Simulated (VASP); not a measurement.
Computed with PBE GGA, VASP's PBE PAW potentials (set 64) (plane waves; VASP 6.6.1).

Input for VASP

### KPOINTS
```
kpoints
0
G
8 8 8
0 0 0
```

### INCAR
```
LREAL=F
LCHARG=F
NSW=40
ENCUT=500
NELM=100   # most electronic steps
LWAVE=F
EDIFF=1E-6   # SCF stop (eV)
EDIFFG=-0.02   # ionic stop
ISMEAR=1   # Methfessel-Paxton
GGA=PE
PREC=Accurate
ISIF=3
SYSTEM=Mg2Sn
LASPH=T
SIGMA=0.1   # width (eV)
LMAXMIX=4
ALGO=Normal
PSTRESS=100
IBRION=2   # conjugate gradients
```

POSCAR:
```
Mg2Sn
1.0
  0.0000000000   3.2931547781   3.2931547781
  3.2931547781   0.0000000000   3.2931547781
  3.2931547781   3.2931547781   0.0000000000
Mg Sn
2 1
Direct
  0.2500000000   0.2500000000   0.2500000000
  0.7500000000   0.7500000000   0.7500000000
  0.0000000000   0.0000000000   0.0000000000
```

POTCAR, in this order: Mg Sn_d (PBE.64 set). Program: vasp_std.

Output

### OUTCAR
```
 ion  position               nearest neighbor table
   1  0.250  0.250  0.250-   3 2.85   3 2.85   3 2.85   3 2.85   2 3.29   2 3.29   2 3.29   2 3.29
                             2 3.29   2 3.29
   2  0.750  0.750  0.750-   3 2.85   3 2.85   3 2.85   3 2.85   1 3.29   1 3.29   1 3.29   1 3.29
                             1 3.29   1 3.29
   3  0.000  0.000  0.000-   2 2.85   2 2.85   2 2.85   1 2.85   2 2.85   1 2.85   1 2.85   1 2.85
  LATTYP: Found a face centered cubic cell.
 ALAT       =     6.5863095562
 Subroutine PRICEL returns:
 Original cell was already a primitive cell.
 Subroutine GETGRP returns: Found 48 space group operations
The static configuration has the point symmetry O_h .
The dynamic configuration has the point symmetry O_h .
 Subroutine INISYM returns: Found 48 space group operations
 Subroutine IBZKPT returns following result:
 Found     29 irreducible k-points:

 Following reciprocal coordinates:
            Coordinates               Weight
  0.000000  0.000000  0.000000      1.000000
  0.125000  0.000000  0.000000      8.000000
  0.250000  0.000000  0.000000      8.000000
  0.375000  0.000000  0.000000      8.000000
  0.500000  0.000000  0.000000      4.000000
  0.125000  0.125000  0.000000      6.000000
  0.250000  0.125000  0.000000     24.000000
  0.375000  0.125000  0.000000     24.000000
  0.500000  0.125000  0.000000     24.000000
 -0.375000  0.125000  0.000000     24.000000
 -0.250000  0.125000  0.000000     24.000000
 -0.125000  0.125000  0.000000     12.000000
  0.250000  0.250000  0.000000      6.000000
  0.375000  0.250000  0.000000     24.000000
  0.500000  0.250000  0.000000     24.000000
 -0.375000  0.250000  0.000000     24.000000
 -0.250000  0.250000  0.000000     12.000000
  0.375000  0.375000  0.000000      6.000000
  0.500000  0.375000  0.000000     24.000000
 -0.375000  0.375000  0.000000     12.000000
  0.500000  0.500000  0.000000      3.000000
...
```

File OSZICAR:
```
       N       E                     dE             d eps       ncg     rms          rms(c)
DAV:   1     0.874049212221E+02    0.87405E+02   -0.84315E+03   759   0.142E+03
DAV:   2    -0.759378992651E+00   -0.88164E+02   -0.85937E+02   759   0.310E+02
DAV:   3    -0.743442688810E+01   -0.66750E+01   -0.64607E+01   969   0.827E+01
DAV:   4    -0.760024282768E+01   -0.16582E+00   -0.16578E+00   910   0.143E+01
DAV:   5    -0.760653475669E+01   -0.62919E-02   -0.62918E-02  1012   0.260E+00    0.344E+00
DAV:   6    -0.738374237924E+01    0.22279E+00   -0.23277E-01   899   0.222E+00    0.197E+00
DAV:   7    -0.731862581601E+01    0.65117E-01   -0.21260E-01   884   0.326E+00    0.456E-01
DAV:   8    -0.731988308455E+01   -0.12573E-02   -0.13255E-02   899   0.155E+00    0.170E-01
DAV:   9    -0.732013258381E+01   -0.24950E-03   -0.92484E-04   914   0.404E-01    0.297E-02
DAV:  10    -0.732013445727E+01   -0.18735E-05   -0.90122E-05   863   0.608E-02    0.962E-03
DAV:  11    -0.732014245510E+01   -0.79978E-05   -0.23141E-05   784   0.460E-02    0.602E-03
DAV:  12    -0.732014249559E+01   -0.40482E-07   -0.48088E-07   690   0.104E-02
   1 F= -.28619805E+01 E0= -.28621164E+01  d E =-.286198E+01
       N       E                     dE             d eps       ncg     rms          rms(c)
DAV:   1    -0.894129210540E+01   -0.16211E+01   -0.35455E+01   939   0.911E+01    0.770E+00
DAV:   2    -0.722973469881E+01    0.17116E+01   -0.36895E+00   894   0.353E+01    0.309E+00
DAV:   3    -0.695009149125E+01    0.27964E+00   -0.56295E-01   939   0.126E+01    0.772E-01
DAV:   4    -0.692424435825E+01    0.25847E-01   -0.32289E-02   995   0.139E+00    0.150E-01
DAV:   5    -0.692303277408E+01    0.12116E-02   -0.81477E-04   839   0.383E-01    0.806E-02
DAV:   6    -0.692234379256E+01    0.68898E-03   -0.49404E-04  1112   0.214E-01    0.193E-02
DAV:   7    -0.692234681282E+01   -0.30203E-05   -0.16917E-05   914   0.609E-02    0.516E-03
DAV:   8    -0.692234663326E+01    0.17956E-06   -0.93188E-07   601   0.126E-02
   2 F= -.29190812E+01 E0= -.29191949E+01  d E =-.571007E-01
       N       E                     dE             d eps       ncg     rms          rms(c)
DAV:   1    -0.731536103060E+01   -0.39301E+00   -0.46002E+00   929   0.390E+01    0.242E+00
DAV:   2    -0.713483274645E+01    0.18053E+00   -0.33186E-01   894   0.990E+00    0.108E+00
DAV:   3    -0.709746644942E+01    0.37366E-01   -0.99097E-02   934   0.515E+00    0.214E-01
DAV:   4    -0.709487990216E+01    0.25865E-02   -0.49332E-03   870   0.769E-01    0.643E-02
DAV:   5    -0.709459556288E+01    0.28434E-03   -0.29996E-04  1127   0.198E-01    0.261E-02
DAV:   6    -0.709450545579E+01    0.90107E-04   -0.11716E-04   894   0.185E-01    0.885E-03
DAV:   7    -0.709450001228E+01    0.54435E-05   -0.44565E-06   901   0.275E-02    0.458E-03
DAV:   8    -0.709450060419E+01   -0.59191E-06   -0.27777E-07   442   0.587E-03
   3 F= -.29419300E+01 E0= -.29420188E+01  d E =-.799495E-01
```

OUTCAR:
```
------------------------ aborting loop because EDIFF is reached ----------------------------------------
  FORCE on cell =-STRESS in cart. coord.  units (eV):
  Direction    XX          YY          ZZ          XY          YZ          ZX
  --------------------------------------------------------------------------------------
  Total        4.1635704      4.1635704      4.1635704     -0.0000000     -0.0000000      0.0000000
  in kB      100.2648905    100.2648905    100.2648905     -0.0000000     -0.0000000      0.0000000
  external PRESSURE =       0.2648905 kB  Pullay stress =     100.0000000 kB
  volume of cell :       66.53
      direct lattice vectors                 reciprocal lattice vectors
     0.000000000  3.216122162  3.216122162    -0.155466731  0.155466731  0.155466731
     3.216122162 -0.000000000  3.216122162     0.155466731 -0.155466731  0.155466731
     3.216122162  3.216122162  0.000000000     0.155466731  0.155466731 -0.155466731
  FREE ENERGIE OF THE ION-ELECTRON SYSTEM (eV)
  ---------------------------------------------------
  free  energy   TOTEN  =        -7.0945006042 eV

  energy  without entropy=       -7.0947669321  energy(sigma->0) =       -7.09458938
  enthalpy is  TOTEN    =        -2.9419300162 eV   P V=        4.1525705880

 reached required accuracy - stopping structural energy minimisation
```
(Selected blocks of OUTCAR.)

CONTCAR:
```
Mg2Sn
   1.00000000000000
     0.0000000000000000    3.2161221622525935    3.2161221622525935
     3.2161221622525935   -0.0000000000000000    3.2161221622525935
     3.2161221622525935    3.2161221622525935    0.0000000000000000
  Mg              Sn
     2     1
Direct
     0.2500000000000000    0.2500000000000000    0.2500000000000000
     0.7500000000000000    0.7500000000000000    0.7500000000000000
     0.0000000000000000    0.0000000000000000    0.0000000000000000
```

Energy and stress use the plane-wave basis of the starting cell.

The compound is Mg2Sn in the antifluorite structure. This run relaxes it under an external pressure of 10 GPa. Symmetry was kept, so distortions that lower it aren't found.
